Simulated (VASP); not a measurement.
Here is a VASP 6.6.1 calculation.

Contents of POSCAR:

```
IrS
1.0
    0.0000000000      2.6721059400      2.6721059400
    2.6721059400      0.0000000000      2.6721059400
    2.6721059400      2.6721059400      0.0000000000
Ir S
1 1
Direct
    0.0000000000      0.0000000000      0.0000000000
    0.5000000000      0.5000000000      0.5000000000
```

INCAR.step1

```
SYSTEM = IrS
PREC = Accurate
ENCUT = 900
EDIFF = 1E-6
ISMEAR = -1
SIGMA = 0.05
LREAL = .False.
LASPH = .True.
NELM = 100
ALGO = Normal
ISIF = 2
LWAVE = .False.
LCHARG = .True.
LMAXMIX = 4
GGA = PE
NBANDS = 14
```

KPOINTS.step1

```
Automatic mesh
0
Gamma
  9 9 9
  0 0 0
```

File INCAR.step2:

```
SYSTEM = IrS
PREC = Accurate
ENCUT = 900
EDIFF = 1E-6
ISMEAR = 0
SIGMA = 0.05
LREAL = .False.
LASPH = .True.
NELM = 100
ALGO = Normal
ISIF = 2
LWAVE = .False.
LCHARG = .False.
LMAXMIX = 4
GGA = PE
NBANDS = 14
ICHARG = 11
```

File KPOINTS.step2:

```
path GXWKGLUWLK,UX
20
line-mode
reciprocal
 0.0000000000  0.0000000000  0.0000000000  G
 0.5000000000  0.0000000000  0.5000000000  X

 0.5000000000  0.0000000000  0.5000000000  X
 0.5000000000  0.2500000000  0.7500000000  W

 0.5000000000  0.2500000000  0.7500000000  W
 0.3750000000  0.3750000000  0.7500000000  K

 0.3750000000  0.3750000000  0.7500000000  K
 0.0000000000  0.0000000000  0.0000000000  G

 0.0000000000  0.0000000000  0.0000000000  G
 0.5000000000  0.5000000000  0.5000000000  L

 0.5000000000  0.5000000000  0.5000000000  L
 0.6250000000  0.2500000000  0.6250000000  U

 0.6250000000  0.2500000000  0.6250000000  U
 0.5000000000  0.2500000000  0.7500000000  W

 0.5000000000  0.2500000000  0.7500000000  W
 0.5000000000  0.5000000000  0.5000000000  L

 0.5000000000  0.5000000000  0.5000000000  L
 0.3750000000  0.3750000000  0.7500000000  K

 0.6250000000  0.2500000000  0.6250000000  U
 0.5000000000  0.0000000000  0.5000000000  X
```

Potentials or basis: VASP PAW PBE potentials, release 64 (Ir, S).

The run is started by

```console
$ cat potpaw_PBE.64/Ir/POTCAR potpaw_PBE.64/S/POTCAR > POTCAR
$ cp INCAR.step1 INCAR
$ cp KPOINTS.step1 KPOINTS
$ mpirun -np 1 vasp_std > vasp.out
$ cp INCAR.step2 INCAR
$ cp KPOINTS.step2 KPOINTS
$ mpirun -np 1 vasp_std > vasp.out
```

(1) Predict the band gap along the path.

Results:

(1) none (metal or under the smearing width).

Caveat: spin-orbit coupling is left out, which moves the levels of the heavy elements.

Run time: the PBE band structure behind this (2 atoms in its input) took 83 s of wall time on one MPI rank of AMD EPYC 9R45 (Zen 5). The host was shared with other jobs, which can slow a run.
